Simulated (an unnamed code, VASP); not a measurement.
# InS in two plane-wave programs, part 2 of 2

Wanted: the spread between two codes on one cell, functional and k mesh. The cell is taken from a series of runs on this material, whose earlier steps may have relaxed, scaled, displaced or heated it; both programs get it as it stands.

VASP 6.6.1 and the unnamed code.

So far: Set-up; the unnamed code: single point, PBE, pair 1; VASP: single point, PBE, pair 1; Comparison; the unnamed code: single point, PBE, pair 2.

## (6) VASP: single point, PBE, pair 2

Level of this step: PBE; plane waves and PAW (In_d, S) (VASP).

The same cell, functional, mesh and smearing now go to VASP, with its own data sets.

INCAR

```
SYSTEM = InS
PREC = Accurate
ENCUT = 400
EDIFF = 1E-06
NELM = 120
ISMEAR = -1
SIGMA = 0.02
LREAL = .FALSE.
ALGO = Normal
GGA = PE
NBANDS = 47
LORBIT = 11
LWAVE = .FALSE.
LCHARG = .FALSE.
ISIF = 2
LDIPOL = .TRUE.
IDIPOL = 3
DIPOL = 0.5 0.5 0.5
LVHAR = .TRUE.
LASPH = .TRUE.
GGA_COMPAT = .FALSE.
EFERMI = MIDGAP
NELMDL = -8
KPAR = 2
```

POSCAR

```
InS
1.0
    3.8785690487      0.0000000000      0.0000000000
   -1.9392845244      3.3589393265      0.0000000000
    0.0000000000      0.0000000000     49.8000000000
In S
4 4
Direct
    0.3333333333      0.6666666667      0.4467354628
    0.3333333333      0.6666666667      0.3905499830
    0.6666666666      0.3333333334      0.6094500170
    0.6666666666      0.3333333334      0.5532645372
    0.6666666666      0.3333333334      0.4705027570
    0.6666666666      0.3333333334      0.3666339548
    0.3333333333      0.6666666667      0.6333660452
    0.3333333333      0.6666666667      0.5294972430
```

KPOINTS

```
Automatic mesh
0
Gamma
6 6 1
0 0 0
```

Potentials, in the order of the species: In_d and S (PBE family, release 64).

Run with:

```bash
mpirun -np 2 vasp_std
```

Numbers of over 12 decimals in the logs are rounded to 6 here.

Log:

```text
[... set-up lines as in an earlier step ...]
 entering main loop
       N       E                     dE             d eps       ncg     rms          rms(c)
DAV:   1     0.598792981896E+03    0.59879E+03   -0.28234E+04   810   0.110E+03
DAV:   2     0.453303586028E+02   -0.55346E+03   -0.54317E+03   778   0.310E+02
DAV:   3    -0.298556007808E+02   -0.75186E+02   -0.74291E+02   860   0.146E+02
DAV:   4    -0.324063250686E+02   -0.25507E+01   -0.25433E+01   782   0.314E+01
[...]
DAV:  27    -0.308896996409E+02   -0.11093E-05   -0.27794E-08   463   0.177E-03    0.742E-04
DAV:  28    -0.308897013868E+02   -0.17459E-05   -0.18059E-08   455   0.866E-04    0.551E-04
DAV:  29    -0.308897023841E+02   -0.99729E-06   -0.16292E-08   448   0.153E-03
   1 F= -.30889702E+02 E0= -.30889702E+02  d E =-.758133E-16
```

Hardware: 2 MPI ranks of Intel Xeon at 2.80GHz (Skylake/Cascade Lake), shared host.

Parts of OUTCAR (step 6):

```text
  Total        1.9611505      1.9611505      1.7186256     -0.0000000      0.0000000      0.0000000
  in kB        4.8430447      4.8430447      4.2441315     -0.0000000      0.0000000      0.0000000
  external PRESSURE =       4.6434070 kB  Pullay stress =       0.0000000 kB

 POSITION                                       TOTAL-FORCE (eV/Angst)
 -----------------------------------------------------------------------------------
     -0.00000      2.23929     22.24743         0.000000      0.000000     -0.012845
     -0.00000      2.23929     19.44939         0.000000      0.000000     -0.063263
      1.93928      1.11965     30.35061        -0.000000     -0.000000      0.063263
      1.93928      1.11965     27.55257         0.000000     -0.000000      0.012845
      1.93928      1.11965     23.43104         0.000000     -0.000000     -0.012265
      1.93928      1.11965     18.25837         0.000000      0.000000     -0.076120
     -0.00000      2.23929     31.54163        -0.000000     -0.000000      0.076120
     -0.00000      2.23929     26.36896        -0.000000      0.000000      0.012265
 -----------------------------------------------------------------------------------
    total drift:                                0.000001     -0.000001     -0.000000

  FREE ENERGIE OF THE ION-ELECTRON SYSTEM (eV)
  ---------------------------------------------------
  free  energy   TOTEN  =       -30.8897023841 eV

  energy  without entropy=      -30.8897023841  energy(sigma->0) =      -30.88970238

[... 1 part as in an earlier step ...]

[... 2 further parts left out ...]
[key lines of the parts left out:]
E-fermi :  -2.0790
```

## (7) Differences

Compared:

| quantity | unnamed code | VASP | difference |
| --- | --- | --- | --- |
| gap on the k mesh (eV) | 1.420 | 1.431 | -0.012 |

Forces (eV/Å; atoms numbered as in POSCAR):

| atom | unnamed code x, y, z | VASP x, y, z |
| --- | --- | --- |
| In1 | 0.000, 0.000, -0.008 | 0.000, 0.000, -0.013 |
| In2 | 0.000, 0.000, -0.068 | 0.000, 0.000, -0.063 |
| In3 | 0.000, 0.000, 0.068 | 0.000, 0.000, 0.063 |
| In4 | 0.000, 0.000, 0.008 | 0.000, 0.000, 0.013 |
| S5 | 0.000, 0.000, -0.016 | 0.000, 0.000, -0.012 |
| S6 | 0.000, 0.000, -0.073 | 0.000, 0.000, -0.076 |
| S7 | 0.000, 0.000, 0.073 | 0.000, 0.000, 0.076 |
| S8 | 0.000, 0.000, 0.016 | 0.000, 0.000, 0.012 |

The forces differ by 2.4 meV/Å r.m.s., which is 8.3 % of the r.m.s. force of 0.029 eV/Å (both taken over all components). A gap on the mesh is an upper bound, since the band edges may lie between its points. Where the cell holds vacuum, a pressure given here is an average over it and none of the material.

## (8) VASP: single point, PBE, pair 3

With cell and atoms fixed, the geometry can't cause a difference; cores, projectors, grids and the points listed under the comparison can. This pair takes another cell of the material, with 12 atoms against 8 for the pair before.

Edit INCAR of step 6 so:

```diff
@@ -5,4 +5,4 @@
 NELM = 120
-ISMEAR = -1
-SIGMA = 0.02
+ISMEAR = 0
+SIGMA = 0.01
 LREAL = .FALSE.
@@ -10,3 +10,3 @@
 GGA = PE
-NBANDS = 47
+NBANDS = 70
 LORBIT = 11
```

POSCAR

```
InS
1.0
    3.8790515549      0.0000000000      0.0000000000
   -1.9395257775      3.3593571891      0.0000000000
    0.0000000000      0.0000000000     65.9000000000
In S
6 6
Direct
    0.3333333333      0.6666666667      0.3983953091
    0.3333333333      0.6666666667      0.3559387822
    0.6666666666      0.3333333334      0.5212233327
    0.6666666666      0.3333333334      0.4787766673
    0.3333333333      0.6666666667      0.6440612178
    0.3333333333      0.6666666667      0.6016046909
    0.6666666666      0.3333333334      0.4163615511
    0.6666666666      0.3333333334      0.3378664624
    0.3333333333      0.6666666667      0.5391802564
    0.3333333333      0.6666666667      0.4608197436
    0.6666666666      0.3333333334      0.6621335376
    0.6666666666      0.3333333334      0.5836384489
```

KPOINTS

```
Automatic mesh
0
Gamma
9 9 1
0 0 0
```

Run with:

```bash
mpirun -np 2 vasp_std
```

Log:

```text
[banner, memory and clock lines left out]
running    2 mpi-ranks, on    1 nodes
[...]
LDA part: xc-table for (Slater+PW92), standard interpolation
|                                                                             |
|           W    W    AA    RRRRR   N    N  II  N    N   GGGG   !!!           |
|           W    W   A  A   R    R  NN   N  II  NN   N  G    G  !!!           |
|           W    W  A    A  R    R  N N  N  II  N N  N  G       !!!           |
|           W WW W  AAAAAA  RRRRR   N  N N  II  N  N N  G  GGG   !            |
|           WW  WW  A    A  R   R   N   NN  II  N   NN  G    G                |
|           W    W  A    A  R    R  N    N  II  N    N   GGGG   !!!           |
|                                                                             |
|     One of the lattice vectors is very long (>50 A), but AMIN is rather     |
|     large. This can spoil convergence since charge sloshing might occur     |
|     along the long lattice vector. If problems with convergence are         |
|     observed, try to decrease AMIN to a smaller value (e.g. 0.01).          |
|     Note: This warning only applies if the self-consistency cycle is        |
|     used.                                                                   |
|                                                                             |

 POSCAR, INCAR and KPOINTS ok, starting setup
[...]
entering main loop
       N       E                     dE             d eps       ncg     rms          rms(c)
DAV:   1     0.963446670469E+03    0.96345E+03   -0.42535E+04  2008   0.116E+03
DAV:   2     0.810373693331E+02   -0.88241E+03   -0.86308E+03  1968   0.328E+02
DAV:   3    -0.436613962926E+02   -0.12470E+03   -0.12349E+03  2128   0.161E+02
DAV:   4    -0.485013437968E+02   -0.48399E+01   -0.48188E+01  1940   0.351E+01
[...]
DAV:  19    -0.463220635496E+02   -0.34053E-04   -0.11971E-05  2036   0.254E-02    0.198E-02
DAV:  20    -0.463220940235E+02   -0.30474E-04   -0.36179E-06  1632   0.763E-03    0.514E-03
DAV:  21    -0.463220938548E+02    0.16874E-06   -0.31051E-07  1168   0.497E-03
   1 F= -.46322094E+02 E0= -.46322094E+02  d E =0.000000E+00
```

OUTCAR, selected parts (step 8):

```text
  Total        3.0516679      3.0516679      2.9774262     -0.0000000      0.0000000      0.0000000
  in kB        5.6935181      5.6935181      5.5550049     -0.0000000      0.0000000      0.0000000
  external PRESSURE =       5.6473470 kB  Pullay stress =       0.0000000 kB

 POSITION                                       TOTAL-FORCE (eV/Angst)
 -----------------------------------------------------------------------------------
     -0.00000      2.23957     26.25425         0.000000      0.000000     -0.010364
     -0.00000      2.23957     23.45637         0.000000      0.000000     -0.065916
      1.93953      1.11979     34.34862         0.000000      0.000000     -0.001793
      1.93953      1.11979     31.55138         0.000000      0.000000      0.001793
     -0.00000      2.23957     42.44363        -0.000000      0.000000      0.065916
     -0.00000      2.23957     39.64575         0.000000      0.000000      0.010364
      1.93953      1.11979     27.43823        -0.000000      0.000000     -0.019771
      1.93953      1.11979     22.26540         0.000000     -0.000000     -0.074173
     -0.00000      2.23957     35.53198        -0.000000     -0.000000     -0.017065
     -0.00000      2.23957     30.36802        -0.000000     -0.000000      0.017065
      1.93953      1.11979     43.63460         0.000000     -0.000000      0.074173
      1.93953      1.11979     38.46177        -0.000000     -0.000000      0.019771
 -----------------------------------------------------------------------------------
    total drift:                                0.000001     -0.000001     -0.000000

  FREE ENERGIE OF THE ION-ELECTRON SYSTEM (eV)
  ---------------------------------------------------
  free  energy   TOTEN  =       -46.3220938548 eV

  energy  without entropy=      -46.3220938548  energy(sigma->0) =      -46.32209385

[... 3 further parts left out ...]
[key lines of the parts left out:]
E-fermi :  -1.6044
```

## (9) the unnamed code: single point, PBE, pair 3

The same cell, functional and mesh now go to the unnamed code, which takes its cutoff from its data sets.

The cell is taken from a series of runs on this material, whose earlier steps may have relaxed, scaled, displaced or heated it; both programs get it as it stands.

input.yaml

```yaml
crystal:
  lattice:
    - [3.8790515549, 0.0, 0.0]
    - [-1.9395257775, 3.3593571891, 0.0]
    - [0.0, 0.0, 65.9]
  atoms:
    - { symbol: In, position: [0.3333333333, 0.6666666667, 0.3983953091] }
    - { symbol: In, position: [0.3333333333, 0.6666666667, 0.3559387822] }
    - { symbol: S, position: [0.6666666667, 0.3333333333, 0.4163615511] }
    - { symbol: S, position: [0.6666666667, 0.3333333333, 0.3378664624] }
    - { symbol: In, position: [0.6666666667, 0.3333333333, 0.5212233327] }
    - { symbol: In, position: [0.6666666667, 0.3333333333, 0.4787766673] }
    - { symbol: S, position: [0.3333333333, 0.6666666667, 0.5391802564] }
    - { symbol: S, position: [0.3333333333, 0.6666666667, 0.4608197436] }
    - { symbol: In, position: [0.3333333333, 0.6666666667, 0.6440612178] }
    - { symbol: In, position: [0.3333333333, 0.6666666667, 0.6016046909] }
    - { symbol: S, position: [0.6666666667, 0.3333333333, 0.6621335376] }
    - { symbol: S, position: [0.6666666667, 0.3333333333, 0.5836384489] }
  periodic: [true, true, false]
kpoints:
  mp_grid: { grid: [9, 9, 1] }
hamiltonian:
  xc: pbe
  pseudopotentials: { kind: paw, paw: { folder: soft_1 } }
scf:
  occupations: { method: fixed }
  n_extra_bands: 8
output:
  eigenvalues: true
  forces: true
  stress: true
  band_densities: [{ e_range: [-0.08, 0] }, { e_range: [1.13, 1.26] }]
  volumetric_format: npy
```

Run with:

```bash
dft run input.yaml --threads 8 --pin off --max-ram 17510MiB --backend cpu --events-out ev --progress --plain --runs-dir out
```

Log:

```text
[...]
Crystal: 12 atoms, lattice volume = 858.751 Å³
Basis set: ecut = 420 eV, 16985 PW (Γ), exchange–correlation on 54×54×900 points (8 copies of the dense FFT grid, shifted against one another)
Bands: 65, of which v1, the nominal top of the filled ones, is band 57 counted from 1 (56 counted from 0)
Symmetry: 12 space group operations
[...]
k-point 11: bands = [... 53 lower, -7.8198, -7.2493, -7.1999, -7.1644, -3.8768, -3.6997, -3.5209, -2.9082, ... 4 higher]
--- Band densities, each state counted as filled ---
  window                                       electrons  max residual (eV)  cut levels
  e_range: [-0.08, 0]                           0.172840             1.2e-6           0
  e_range: [1.13, 1.26]                         0.024691             2.2e-4           0
[key lines of the parts left out:]
SCF converged after 11 iterations
Free energy (F): -39006.130476 eV
Fermi energy:    -5.996709 eV
P = ½ c Tr σ = 4.0182 N/m
```

Wall time 15 s (8 threads of Arm Neoverse V2, shared host); peak memory 2.4 GiB.

## (10) Comparison

Compared:

| quantity | unnamed code | VASP | difference |
| --- | --- | --- | --- |
| gap on the k mesh (eV) | 1.184 | 1.198 | -0.013 |

Forces on 10 of the 12 atoms, those with the largest forces and the largest differences (eV/Å; atoms numbered as in POSCAR):

| atom | unnamed code x, y, z | VASP x, y, z |
| --- | --- | --- |
| In1 | 0.000, 0.000, -0.004 | 0.000, 0.000, -0.010 |
| In2 | 0.000, 0.000, -0.071 | 0.000, 0.000, -0.066 |
| In3 | 0.000, 0.000, 0.004 | 0.000, 0.000, -0.002 |
| In5 | 0.000, 0.000, 0.071 | 0.000, 0.000, 0.066 |
| In6 | 0.000, 0.000, 0.004 | 0.000, 0.000, 0.010 |
| S7 | 0.000, 0.000, -0.023 | 0.000, 0.000, -0.020 |
| S8 | 0.000, 0.000, -0.071 | 0.000, 0.000, -0.074 |
| S9 | 0.000, 0.000, -0.020 | 0.000, 0.000, -0.017 |
| S11 | 0.000, 0.000, 0.071 | 0.000, 0.000, 0.074 |
| S12 | 0.000, 0.000, 0.023 | 0.000, 0.000, 0.020 |

The forces differ by 2.7 meV/Å r.m.s., which is 11.1 % of the r.m.s. force of 0.024 eV/Å (both taken over all components). A gap on the mesh is an upper bound, since the band edges may lie between its points. Where the cell holds vacuum, a pressure given here is an average over it and none of the material.

## (11) Results

| Property | Result |
| --- | --- |
| difference in gap on the k mesh (single point, PBE, pair 1) | -0.013 eV |
| difference in gap on the k mesh (single point, PBE, pair 2) | -0.012 eV |
| difference in gap on the k mesh (single point, PBE, pair 3) | -0.013 eV |

**Reading.** The difference in gap on the k mesh is -0.013 eV (single point, PBE, pair 3), within the 0.08 eV picked in this series as the mark of a large difference. Pairs 1 and 2 hold one cell, so they aren't independent. 2 further pairs of this series are not shown here. How closely two codes agree says nothing of how well the functional describes the real material.

[Lines on the potential files, build, host, timing and source positions are cut from VASP's logs without a mark.]

[Logs are printed without paths, hosts, clocks, repeated set-up lines and the standing remarks that a program may print on its own settings, such as how far it seeks lower states.]

[Hosts, paths, dates, database ids (printed as entryN), source tags and the programs' standing remarks are cut or masked in the printed files.]

[VASP runs that did not converge can be left out without a line of their own.]
